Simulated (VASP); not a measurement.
# H₂O: screened Coulomb integrals of an active space by constrained RPA against functional

H₂O, molecule in box, 3 atoms in the cell.

| Functional | Screened U within a state, mean (eV) | Screened U' between states, mean (eV) | Screened J (eV) | Bare U within a state, mean (eV) | Bare U' between states, mean (eV) | Time (s) |
|---|---|---|---|---|---|---|
| LDA | 10.17 | 7.07 | 0.14 | 13.61 | 7.88 | 35 |
| PBE | 10.18 | 6.99 | 0.13 | 13.63 | 7.77 | 36 |
| r2SCAN | 10.41 | 6.98 | 0.13 | 13.67 | 7.67 | 73 |
| PBE0 | 10.55 | 6.89 | 0.10 | 13.62 | 7.40 | 56 |
| HSE06 | 10.46 | 6.90 | 0.11 | 13.63 | 7.48 | 60 |

Limits: the periodic box is only 5.5 Å wide at its narrowest and no larger one was tried, which matters most for the diffuse empty states among the targets.

## Input of the first row

INCAR.step1:
```
SYSTEM = H2O
  ALGO = Normal
  EDIFF = 1E-7
  ENCUT = 420
  GGA = CA
  ISMEAR = -1
  LASPH = .True.
  LCHARG = .False.
  LWAVE = .True.
  NELM = 150
  PREC = Accurate
  SIGMA = 0.02
```

INCAR.step2, as INCAR.step1 but for:
```
- ALGO = Normal
- NELM = 150
+ ALGO = Exact
+ LOPTICS = .True.
+ NBANDS = 124
+ NELM = 1
```

INCAR.step3:
```
SYSTEM = H2O
  ALGO = CRPA
  ENCUT = 420
  ENCUTGW = 90
  GGA = CA
  ISMEAR = -1
  LASPH = .True.
  LCHARG = .False.
  LOCALIZED_BASIS = BLOCH
  LWAVE = .False.
  NBANDS = 124
  NCRPA_BANDS = 4 5
  NTARGET_STATES = 4 5
  PREC = Accurate
  PRECFOCK = Fast
  SIGMA = 0.02
```

KPOINTS:
```
k-points
0
Gamma
  1 1 1
```

POSCAR:
```
H2O
1.0
    5.7700000000      0.0000000000      0.0000000000
    0.0000000000      6.3000000000      0.0000000000
    0.0000000000      0.0000000000      5.4900000000
O H
1 2
Direct
    0.4333448900      0.5476666600      0.4615847000
    0.5666551100      0.6029365100      0.5446265900
    0.4574176800      0.3970634900      0.4553734100
```

Commands (each step's output is kept before the next begins):
```
cat potpaw_LDA.64/O_GW/POTCAR potpaw_LDA.64/H_GW/POTCAR > POTCAR
cp INCAR.step1 INCAR
mpirun -np 4 vasp_std > vasp.out
cp INCAR.step2 INCAR
mpirun -np 4 vasp_std > vasp.out
cp INCAR.step3 INCAR
mpirun -np 4 vasp_std > vasp.out
```

Changes of the last row against the first:
```
(all steps)
- GGA = CA
+ GGA = PE
+ LHFCALC = True
+ HFSCREEN = 0.2
- cat potpaw_LDA.64/O_GW/POTCAR potpaw_LDA.64/H_GW/POTCAR > POTCAR
+ cat potpaw_PBE.64/O_GW/POTCAR potpaw_PBE.64/H_GW/POTCAR > POTCAR
```

VASP 6.6.1 took 35 s on 4 cores (Intel Xeon 6975P-C (Granite Rapids)), a shared host.
